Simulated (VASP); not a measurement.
# Ga2AsN (R-3m) in VASP: single point with PBE

Aim: the single point of Ga2AsN with PBE.

Program: VASP 6.6.1. These are calculated values, not measurements. Logs are shortened: lines on timing, memory, paths and dates and some standing lists are left out, and cuts for length are marked.

**1. The cell of the first run**

Symmetry: R-3m, No. 166, trigonal system. Conventional cell: a = 3.293 Å, b = 3.293 Å, c = 17.863 Å, α = 90.00°, β = 90.00°, γ = 120.00°. N (site symmetry -3m) has 6 Ga at 2.24 Å within 3.0 Å. As (site symmetry -3m) has 6 Ga at 2.62 Å and 6 As at 3.29 Å and 6 N at 3.53 Å within 3.6 Å. Within 3.1 Å of Ga (site symmetry 3m) lie 3 N at 2.24 Å and 3 As at 2.62 Å and 3 Ga at 3.03 Å.

**2. Single point, PBE**

Input file INCAR:

```
ALGO = Normal
EDIFF = 1E-6
ENCUT = 520
GGA = PE
ISIF = 2
ISMEAR = -1
LASPH = True
LCHARG = False
LREAL = False
LWAVE = False
NBANDS = 26
NELM = 100
PREC = Accurate
SIGMA = 0.02
```

Input file KPOINTS:

```
k-points
0
Gamma
  8 8 8
```

Input file POSCAR:

```
Ga2AsN
1.0
    1.6465440432      0.9506326466      5.9542266724
   -1.6465440432      0.9506326466      5.9542266724
    0.0000000000     -1.9012652932      5.9542266724
N As Ga
1 1 2
Direct
    1.0000000000      0.0000000000      0.0000000000
    0.5000000000      0.5000000000      0.5000000000
    0.2673231100      0.2673231100      0.2673231100
    0.7326768900      0.7326768900      0.7326768900
```

Potentials or basis: VASP PAW PBE potentials, release 64 (N, As, Ga_d).

Launch:

```console
cat potpaw_PBE.64/N/POTCAR potpaw_PBE.64/As/POTCAR potpaw_PBE.64/Ga_d/POTCAR > POTCAR
mpirun -np 1 vasp_std > vasp.out
```

OUTCAR:

```text
EDIFF = 1E-6
   ENCUT = 520
   GGA = PE
   ISIF = 2
   ISMEAR = -1
   LASPH = True
   LREAL = False
   NELM = 100
   PREC = Accurate

 ion  position               nearest neighbor table
   1  0.000  0.000  0.000-   4 2.24   4 2.24   3 2.24   3 2.24   4 2.24   3 2.24
   2  0.500  0.500  0.500-   3 2.62   3 2.62   4 2.62   4 2.62   3 2.62   4 2.62
   3  0.267  0.267  0.267-   1 2.24   1 2.24   1 2.24   2 2.62   2 2.62   2 2.62
   4  0.733  0.733  0.733-   1 2.24   1 2.24   1 2.24   2 2.62   2 2.62   2 2.62

  LATTYP: Found a trigonal (rhomboedric) cell.
 ALAT       =     6.2504099851
 COS(alpha) =     0.8612095162

  Lattice vectors:

 A1 = (   1.6465440432,   0.9506326466,   5.9542266724)
 A2 = (  -1.6465440432,   0.9506326466,   5.9542266724)
 A3 = (   0.0000000000,  -1.9012652932,   5.9542266724)

Analysis of symmetry for initial positions (statically):
=====================================================================
 Subroutine PRICEL returns:
 Original cell was already a primitive cell.

 Routine SETGRP: Setting up the symmetry group for a
 trigonal (rhombohedral) supercell.

 Subroutine GETGRP returns: Found 12 space group operations
 (whereof 12 operations were pure point group operations)
 out of a pool of 12 trial point group operations.

The static configuration has the point symmetry D_3d.

Analysis of symmetry for dynamics (positions and initial velocities):
=====================================================================
 Subroutine PRICEL returns:
 Original cell was already a primitive cell.

 Routine SETGRP: Setting up the symmetry group for a
 trigonal (rhombohedral) supercell.

 Subroutine GETGRP returns: Found 12 space group operations
 (whereof 12 operations were pure point group operations)
 out of a pool of 12 trial point group operations.

The dynamic configuration has the point symmetry D_3d.

 Subroutine INISYM returns: Found 12 space group operations
 (whereof 12 operations are pure point group operations),
 and found     1 'primitive' translations

----------------------------------------------------------------------------------------

                                     Primitive cell

  volume of cell :      55.9194

  direct lattice vectors                    reciprocal lattice vectors
     1.646544043  0.950632647  5.954226672     0.303666338  0.175321842  0.055982641
    -1.646544043  0.950632647  5.954226672    -0.303666338  0.175321842  0.055982641
     0.000000000 -1.901265293  5.954226672     0.000000000 -0.350643684  0.055982641

  length of vectors
     6.250409985  6.250409985  6.250409985     0.355084566  0.355084566  0.355084566

  position of ions in fractional coordinates (direct lattice)
     0.000000000  0.000000000  0.000000000
     0.500000000  0.500000000  0.500000000
     0.267323110  0.267323110  0.267323110
     0.732676890  0.732676890  0.732676890

  ion indices of the primitive-cell ions
   primitive index   ion index
                 1           1
                 2           2
                 3           3
                 4           4

----------------------------------------------------------------------------------------

 KPOINTS: k-points

Automatic generation of k-mesh.
 Grid dimensions read from file:
 generate k-points for:    8    8    8

 Generating k-lattice:

  Cartesian coordinates                     Fractional coordinates (reciprocal lattice)
     0.037958292  0.021915230  0.006997830     0.125000000  0.000000000  0.000000000
    -0.037958292  0.021915230  0.006997830     0.000000000  0.125000000  0.000000000
     0.000000000 -0.043830460  0.006997830     0.000000000  0.000000000  0.125000000

  Length of vectors
     0.044385571  0.044385571  0.044385571

  Shift w.r.t. Gamma in fractional coordinates (k-lattice)
     0.000000000  0.000000000  0.000000000

 Subroutine IBZKPT returns following result:
 ===========================================

 Found     65 irreducible k-points:

 Following reciprocal coordinates:
            Coordinates               Weight
  0.000000  0.000000  0.000000      1.000000
  0.125000  0.000000 -0.000000      6.000000
  0.250000  0.000000 -0.000000      6.000000
  0.375000 -0.000000  0.000000      6.000000
  0.500000  0.000000 -0.000000      3.000000
  0.125000  0.125000 -0.000000      6.000000
[... 16 lines left out ...]
  0.250000  0.125000  0.125000      6.000000
  0.375000  0.125000  0.125000      6.000000
 [... further k-points ...]
   k-points           NKPTS =     65   k-points in BZ     NKDIM =     65   number of bands    NBANDS=     26
   number of dos      NEDOS =    301   number of ions     NIONS =      4
   total plane-waves  NPLWV = 110592
   dimension x,y,z NGX =    48 NGY =   48 NGZ =   48
   dimension x,y,z NGXF=    96 NGYF=   96 NGZF=   96
   ions per type =               1   1   2
   NGX,Y,Z   is equivalent  to a cutoff of  12.77, 12.77, 12.77 a.u.
   NGXF,Y,Z  is equivalent  to a cutoff of  25.53, 25.53, 25.53 a.u.
 SYSTEM =  unknown system
   PREC   = accura    normal or accurate (medium, high low for compatibility)
   ISTART =      0    job   : 0-new  1-cont  2-samecut
   ICHARG =      2    charge: 1-file 2-atom 10-const
   ISPIN  =      1    spin polarized calculation?
   LNONCOLLINEAR =      F non collinear calculations
   LSORBIT =      F    spin-orbit coupling
   LASPH  =      T    aspherical Exc in radial PAW
   ENCUT  =  520.0 eV  38.22 Ry    6.18 a.u.  11.62 11.62 11.62*2*pi/ulx,y,z
   NELM   =    100;   NELMIN=  2; NELMDL= -5     # of ELM steps
   EDIFF  = 0.1E-05   stopping-criterion for ELM
   LREAL  =      F    real-space projection
   EDIFFG = 0.1E-04   stopping-criterion for IOM
   NSW    =      0    number of steps for IOM
   IBRION =     -1    ionic relax: 0-MD 1-quasi-New 2-CG
   NFREE  =      0    steps in history (QN), initial steepest desc. (CG)
   ISIF   =      2    stress and relaxation
   ISYM   =      2    0-nonsym 1-usesym 2-fastsym
   POTIM  = 0.5000    time-step for ionic-motion
   TEBEG  =    0.0;   TEEND  =   0.0 temperature during run
   PSTRESS=    0.0 pullay stress
   NELECT =      36.0000    total number of electrons
   NUPDOWN=      -1.0000    fix difference up-down
   EMIN   =  10.00;   EMAX   =-10.00  energy-range for DOS
   EFERMI =   0.00;   METHOD = LEGACY
   ISMEAR =    -1;   SIGMA  =   0.02  broadening in eV -4-tet -1-fermi 0-gaus
   EFERMI_NEDOS =   21; number of points for ismear=-14 and -15
   IALGO  =     38    algorithm
   IMIX   =      4    mixing-type and parameters
     AMIX     =   0.40;   BMIX     =  1.00
     AMIX_MAG =   1.60;   BMIX_MAG =  1.00
  volume/ion in A,a.u.               =      13.98        94.34
  Fermi-wavevector in a.u.,A,eV,Ry     =   1.413583  2.671285 27.187407  1.998218
  Thomas-Fermi vector in A             =   2.535214
   LORBIT       =      0    0 simple, 1 ext, 2 COOP (PROOUT), +10 PAW based schemes
   GGA     = PE    functional components
   LHFCALC =     F    Hartree Fock is set to
   AEXX    =    0.0000 exact exchange contribution
   IVDW    =     0    specifies the selected vdW correction
   LEPSILON=     F    determine dielectric tensor
   LRPA    =     F    only Hartree local field effects (RPA)
 non-spin polarized calculation
  energy-cutoff  :      520.00
  volume of cell :       55.92
 maximum number of plane-waves:      1528
 NGX is ok and might be reduce to    48
   NGX = 23   NGY = 23   NGZ = 23

 number of electron      35.9999993 magnetization

 Free energy of the ion-electron system (eV)
  ---------------------------------------------------
  ext. energy  EPLUGINS =         0.00000000
  ---------------------------------------------------
  free energy    TOTEN  =       -17.78418557 eV

  energy without entropy =      -17.78171004  energy(sigma->0) =      -17.78294780

 E-fermi :   7.4237     XC(G=0): -11.6883

 val. band max:        7.4200347003   @ k =  -0.1250   0.1250   0.0000
 cond. band min:       7.4296492279   @ k =   0.2500   0.2500   0.1250
 fundamental gap:      0.0096145276
 Fermi energy:         7.4236885257

 k-point     1 :       0.0000    0.0000    0.0000
  band No.  band energies     occupation
      1      -9.1813      2.00000
      2      -8.0827      2.00000
      3      -8.0827      2.00000
      4      -8.0608      2.00000
      5      -8.0155      2.00000
      6      -8.0155      2.00000
[... 18 lines left out ...]
     25      17.0670      0.00000
     26      17.0937      0.00000

 k-point     2 :       0.1250    0.0000   -0.0000
  band No.  band energies     occupation
      1      -9.0630      2.00000
      2      -8.0694      2.00000
      3      -8.0678      2.00000
      4      -8.0493      2.00000
      5      -8.0135      2.00000
      6      -8.0091      2.00000
[... 18 lines left out ...]
     25      15.4336      0.00000
     26      16.3666      0.00000

 k-point     3 :       0.2500    0.0000   -0.0000
  band No.  band energies     occupation
      1      -8.9014      2.00000
      2      -8.0661      2.00000
      3      -8.0545      2.00000
      4      -8.0418      2.00000
      5      -8.0060      2.00000
      6      -7.9887      2.00000
[... 18 lines left out ...]
     25      15.7918      0.00000
     26      15.9599      0.00000

 k-point     4 :       0.3750   -0.0000    0.0000
  band No.  band energies     occupation
      1      -8.8734      2.00000
      2      -8.1033      2.00000
      3      -8.0668      2.00000
      4      -8.0608      2.00000
      5      -8.0296      2.00000
      6      -7.9528      2.00000
[... 18 lines left out ...]
     25      15.6805      0.00000
     26      15.8074      0.00000
[... 496 lines left out ...]
      1      -9.1592      2.00000
      2      -8.0816      2.00000
      3      -8.0816      2.00000
      4      -8.0620      2.00000
      5      -8.0149      2.00000
      6      -8.0149      2.00000
[... 18 lines left out ...]
     25      16.6470      0.00000
     26      16.6603      0.00000

 k-point    23 :       0.2500    0.1250    0.1250
  band No.  band energies     occupation
      1      -9.0397      2.00000
      2      -8.0698      2.00000
      3      -8.0680      2.00000
      4      -8.0372      2.00000
      5      -8.0132      2.00000
      6      -8.0067      2.00000
[... 18 lines left out ...]
     25      15.6435      0.00000
     26      16.5005      0.00000

 k-point    24 :       0.3750    0.1250    0.1250
  band No.  band energies     occupation
      1      -8.8990      2.00000
      2      -8.0847      2.00000
      3      -8.0566      2.00000
      4      -8.0406      2.00000
      5      -8.0030      2.00000
      6      -7.9846      2.00000
[... 18 lines left out ...]
     25      16.0152      0.00000
     26      16.5751      0.00000

 [... further k-points ...]

------------------------ aborting loop because EDIFF is reached ----------------------------------------

  FORCE on cell =-STRESS in cart. coord.  units (eV):
  Direction    XX          YY          ZZ          XY          YZ          ZX
  --------------------------------------------------------------------------------------
  -------------------------------------------------------------------------------------
  Total        1.3487485      1.3487485      2.1312229      0.0000000     -0.0000000      0.0000000
  in kB       38.6437154     38.6437154     61.0628071      0.0000000     -0.0000000      0.0000000
  external PRESSURE =      46.1167460 kB  Pullay stress =       0.0000000 kB

 VOLUME and BASIS-vectors are now :
 -----------------------------------------------------------------------------
  energy-cutoff  :      520.00
  volume of cell :       55.92
      direct lattice vectors                 reciprocal lattice vectors
     1.646544043  0.950632647  5.954226672     0.303666338  0.175321842  0.055982641
    -1.646544043  0.950632647  5.954226672    -0.303666338  0.175321842  0.055982641
     0.000000000 -1.901265293  5.954226672     0.000000000 -0.350643684  0.055982641

 POSITION                                       TOTAL-FORCE (eV/Angst)
 -----------------------------------------------------------------------------------
      0.00000      0.00000      0.00000        -0.000000      0.000000      0.000000
      0.00000      0.00000      8.93134         0.000000      0.000000      0.000000
      0.00000      0.00000      4.77511        -0.000000      0.000000      0.075724
      0.00000      0.00000     13.08757        -0.000000     -0.000000     -0.075724
 -----------------------------------------------------------------------------------
    total drift:                                0.000000      0.000000     -0.000000

  FREE ENERGIE OF THE ION-ELECTRON SYSTEM (eV)
  ---------------------------------------------------
  free  energy   TOTEN  =       -17.7841855672 eV

  energy  without entropy=      -17.7817100391  energy(sigma->0) =      -17.78294780
```

Wall time 5.7 min (1 thread of Intel Xeon 8259CL, shared host); peak memory 0.37 GiB.

What came out:

```
Free energy            : -17.7842 eV
Pressure               : 4.6 GPa
Largest force          : 0.076 eV/Å
Band gap on the k mesh : zero (bands 18 and 19 overlap by 2.85 eV)
```

Forces in eV/Å, atoms in the order of the input:
```
N    0.000  0.000  0.000
As   0.000  0.000  0.000
Ga   0.000  0.000  0.076
Ga   0.000  0.000 -0.076
```

Stress tensor (GPa, compression positive):
```
3.86 0.00 0.00
0.00 3.86 0.00
0.00 0.00 6.11
```

Caveat: the cell stands under pressure.
